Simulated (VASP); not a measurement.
All values below come from optB88-vdW, VASP's PBE PAW potentials (set 64) (plane waves; VASP).

Input for VASP

File KPOINTS:
```
Automatic mesh
0
Gamma
12 12 1
0 0 0
```

### INCAR
```
! general
SYSTEM    =  ZrSe2 monolayer
PREC      =  Normal
ENCUT     =  400
LREAL     =  F
LASPH     =  T

! electronic loop
EDIFF     =  1E-5
NELM      =  100
NELMIN    =  4
ALGO      =  Normal
LMAXMIX   =  4

! smearing
ISMEAR    =  0
SIGMA     =  0.05

! functional
GGA       =  BO
LUSE_VDW  =  T
AGGAC     =  0.0
PARAM1    =  0.1833333333
PARAM2    =  0.22

! ions
IBRION    =  2
NSW       =  50
ISIF      =  4
EDIFFG    =  -0.03

! output
LWAVE     =  T
LCHARG    =  F
```

File POSCAR:
```
ZrSe2 monolayer
1
    3.8005451472     0.0000000000     0.0000000000
   -1.9002725736     3.2913688789     0.0000000000
    0.0000000000     0.0000000000    19.2734105619
Se Zr
2 1
Direct
  0.6666670000   0.3333330000   0.4181610000
  0.3333330000   0.6666670000   0.5818390000
  0.0000000000   0.0000000000   0.5000000000
```

POTCAR, in this order: Se Zr_sv (PBE.64 set). Program: vasp_std.

Output

### OUTCAR
```
 ion  position               nearest neighbor table
   1  0.667  0.333  0.418-   3 2.70   3 2.70   3 2.70
   2  0.333  0.667  0.582-   3 2.70   3 2.70   3 2.70
   3  0.000  0.000  0.500-   1 2.70   2 2.70   1 2.70   2 2.70   1 2.70   2 2.70
  LATTYP: Found a hexagonal cell.
 ALAT       =     3.8005451472
 C/A-ratio  =     5.0712226313
 Subroutine PRICEL returns:
 Original cell was already a primitive cell.
 Subroutine GETGRP returns: Found 12 space group operations
The static configuration has the point symmetry D_3d.
The dynamic configuration has the point symmetry D_3d.
 Subroutine INISYM returns: Found 12 space group operations
 Subroutine IBZKPT returns following result:
 Found     19 irreducible k-points:

 Following reciprocal coordinates:
            Coordinates               Weight
  0.000000  0.000000  0.000000      1.000000
  0.083333 -0.000000  0.000000      6.000000
  0.166667 -0.000000  0.000000      6.000000
  0.250000 -0.000000  0.000000      6.000000
  0.333333 -0.000000  0.000000      6.000000
  0.416667 -0.000000  0.000000      6.000000
  0.500000 -0.000000  0.000000      3.000000
...
```

**OSZICAR**
```
       N       E                     dE             d eps       ncg     rms          rms(c)
DAV:   1     0.167569998789E+03    0.16757E+03   -0.94854E+03   752   0.940E+02
DAV:   2     0.229632037434E+01   -0.16527E+03   -0.16190E+03   824   0.230E+02
DAV:   3    -0.147284312427E+02   -0.17025E+02   -0.16997E+02  1112   0.703E+01
DAV:   4    -0.152063257193E+02   -0.47789E+00   -0.47757E+00   880   0.106E+01
DAV:   5    -0.152274857074E+02   -0.21160E-01   -0.21159E-01  1024   0.168E+00    0.130E+01
DAV:   6    -0.134537765545E+02    0.17737E+01   -0.89465E+00   776   0.149E+01    0.520E+00
DAV:   7    -0.134059011662E+02    0.47875E-01   -0.56590E-01   696   0.457E+00    0.214E+00
DAV:   8    -0.134099935618E+02   -0.40924E-02   -0.10030E-01   872   0.185E+00    0.509E-01
DAV:   9    -0.134101120133E+02   -0.11845E-03   -0.87947E-03   896   0.735E-01    0.192E-01
DAV:  10    -0.134096135808E+02    0.49843E-03   -0.15153E-03   912   0.277E-01    0.734E-02
DAV:  11    -0.134094207435E+02    0.19284E-03   -0.71875E-05   784   0.555E-02    0.263E-02
DAV:  12    -0.134091588558E+02    0.26189E-03   -0.26061E-04   848   0.908E-02    0.179E-02
DAV:  13    -0.134091754471E+02   -0.16591E-04   -0.53891E-05   736   0.557E-02    0.927E-03
DAV:  14    -0.134093969723E+02   -0.22153E-03   -0.12672E-04   760   0.818E-02    0.980E-03
DAV:  15    -0.134094581104E+02   -0.61138E-04   -0.71833E-05   840   0.421E-02    0.246E-03
DAV:  16    -0.134095061526E+02   -0.48042E-04   -0.27557E-05   632   0.222E-02    0.336E-03
DAV:  17    -0.134094344108E+02    0.71742E-04   -0.19926E-05   512   0.291E-02    0.619E-04
DAV:  18    -0.134093785711E+02    0.55840E-04   -0.72745E-06   568   0.222E-02    0.826E-04
DAV:  19    -0.134093752737E+02    0.32974E-05   -0.57113E-06   464   0.152E-02
   1 F= -.13409375E+02 E0= -.13409375E+02  d E =-.134094E+02
       N       E                     dE             d eps       ncg     rms          rms(c)
DAV:   1    -0.134106976293E+02   -0.13191E-02   -0.52953E-02   624   0.183E+00    0.139E-01
DAV:   2    -0.134100559451E+02    0.64168E-03   -0.31543E-03   760   0.322E-01    0.706E-02
DAV:   3    -0.134099429285E+02    0.11302E-03   -0.29081E-04   776   0.117E-01    0.369E-02
DAV:   4    -0.134098946227E+02    0.48306E-04   -0.68455E-05   864   0.528E-02    0.139E-02
DAV:   5    -0.134099014679E+02   -0.68452E-05   -0.10020E-05   464   0.219E-02
   2 F= -.13409901E+02 E0= -.13409901E+02  d E =-.526194E-03
```

**OUTCAR**
```
------------------------ aborting loop because EDIFF is reached ----------------------------------------
  FORCE on cell =-STRESS in cart. coord.  units (eV):
  Direction    XX          YY          ZZ          XY          YZ          ZX
  --------------------------------------------------------------------------------------
  Total       -0.0170018     -0.0170018      0.0549453      0.0000000      0.0000000      0.0000000
  in kB       -0.1129860     -0.1129861      0.3651405      0.0000000      0.0000000      0.0000000
  external PRESSURE =       0.0463895 kB  Pullay stress =       0.0000000 kB
  volume of cell :      241.09
      direct lattice vectors                 reciprocal lattice vectors
     3.796756715 -0.000000000  0.000000000     0.263382691  0.152064057 -0.000000000
    -1.898378358  3.288088000 -0.000000000     0.000000000  0.304128113 -0.000000000
     0.000000000  0.000000000 19.311892054    -0.000000000  0.000000000  0.051781565
  FREE ENERGIE OF THE ION-ELECTRON SYSTEM (eV)
  ---------------------------------------------------
  free  energy   TOTEN  =       -13.4099014679 eV

  energy  without entropy=      -13.4099014679  energy(sigma->0) =      -13.40990147

 reached required accuracy - stopping structural energy minimisation
```
(Selected blocks of OUTCAR.)

File CONTCAR:
```
ZrSe2 monolayer
   1.00000000000000
     3.7967567151979740   -0.0000000000000000    0.0000000000000000
    -1.8983783575989870    3.2880880003812210   -0.0000000000000000
     0.0000000000000000    0.0000000000000000   19.3118920544153063
  Se              Zr
     2     1
Direct
     0.6666669999999968    0.3333330000000032    0.4179574067692933
     0.3333330000000032    0.6666669999999968    0.5820425932307067
     1.0000000000000000    0.0000000000000000    0.5000000000000000
```

The cell is a sheet with vacuum, built from ZrSe2 (1T layered).
